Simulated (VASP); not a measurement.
The system is Cd2TeO.

```
CELL_PARAMETERS angstrom
-2.23185 2.23185 4.00568
2.23185 -2.23185 4.00568
2.23185 2.23185 -4.00568
ATOMIC_POSITIONS crystal
Cd 0.25000 0.75000 0.50000
Cd 0.75000 0.25000 0.50000
Te 0.00000 0.00000 0.00000
O 0.50000 0.50000 0.00000
```

The cell was built by a generator and needn't be a form met in nature.

```yaml
Program: VASP 6.6.1
Task: relaxation of cell and atoms
Functional: PBE
Potentials_or_basis: VASP PAW PBE potentials, release 64 (Cd, Te, O)
Cutoff: 520 eV
k_mesh: 5 × 5 × 5
Occupations: gaussian, width 0.15 eV
Spin: no spin polarisation
```

At the start: pressure 1.6 GPa; volume 19.95 Å³/atom.

**Question.** Where does the relaxation end?

**Answer.** Over 4 steps the energy falls by 86.4 meV/atom and the volume is 20.12 Å³/atom (+0.8 %); space group I4/mmm (No. 139, to 0.05 Å).

Step by step:
| step | energy change (eV) | largest force (eV/Å) | pressure (GPa) | volume (Å³) |
| --- | --- | --- | --- | --- |
| 1 | 0.0000 | 0.0000 | 1.62 | 79.81 |
| 2 | -0.1680 | 0.0000 | -0.49 | 82.07 |
| 3 | -0.2853 | 0.0000 | -3.07 | 85.45 |
| 4 | -0.3457 | 0.0000 | 0.18 | 80.48 |

Final structure:
```
CELL_PARAMETERS angstrom
-2.40332 2.40332 3.48333
2.40332 -2.40332 3.48333
2.40332 2.40332 -3.48333
ATOMIC_POSITIONS crystal
Cd 0.25000 0.75000 0.50000
Cd 0.75000 0.25000 0.50000
Te 0.00000 0.00000 0.00000
O 0.50000 0.50000 0.00000
```

Caveat: the k mesh is coarse (spacing up to 0.40 Å⁻¹), so the values aren't converged; the relaxation stopped at a loose force limit of 0.08 eV/Å, so its end isn't a converged minimum.

Timing: the PBE cell relaxation behind this (4 atoms in its input) took 36 s of wall time on one MPI rank of Intel Xeon Platinum 8559C (Emerald Rapids). Launch command: `mpirun -np 1 vasp_std > vasp.out`. The host was shared with other jobs.
